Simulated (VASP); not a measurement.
Calculation: PBEsol GGA, VASP's PBE PAW potentials (set 64) (plane waves; VASP).

The input files of a VASP run:

**KPOINTS**
```
Automatic mesh
0
Gamma
6 6 6
0 0 0
```

INCAR:
```
EDIFF = 1E-7
SYSTEM = TlCl
NELM = 100
ALGO = Normal   ! blocked Davidson
LASPH = .TRUE.   ! aspherical one-centre terms
ENCUT = 480
LCHARG = .FALSE.
GGA = PS
LMAXMIX = 4   ! l cut-off of mixed one-centre charges
LWAVE = .FALSE.
LREAL = .FALSE.   ! projection in real space or not
ISIF = 2   ! forces and stress, cell fixed
SIGMA = 0.05   ! width (eV)
PREC = Accurate
ISMEAR = 0   ! Gaussian
```

**POSCAR**
```
TlCl
7.5353290
  0.4949999968   0.0000000000   0.0000000000
  0.0000000000   0.4999999967   0.0000000000
  0.0000000000   0.0000000000   0.4999999967
Tl Cl
1 1
direct
  0.0000000000   0.0000000000   0.0000000000
  0.5000000000   0.5000000000   0.5000000000
```

POTCAR, in this order: Tl_d Cl (PBE.64 set). Program: vasp_std.

Problem. What will the output report for the number of irreducible k-points (NKPTS), number of bands (NBANDS), largest plane-wave count, number of space-group operations, FFT grid (NGX, NGY, NGZ)?

Solution. 
```yaml
number of irreducible k-points (NKPTS): 40
number of bands (NBANDS): 14
largest_plane_wave_count: 1296
number_of_space_group_operations: 16
FFT grid (NGX, NGY, NGZ): 28 × 28 × 28
```

The compound is TlCl in the CsCl type structure. This cell was strained or had an atom moved on purpose.
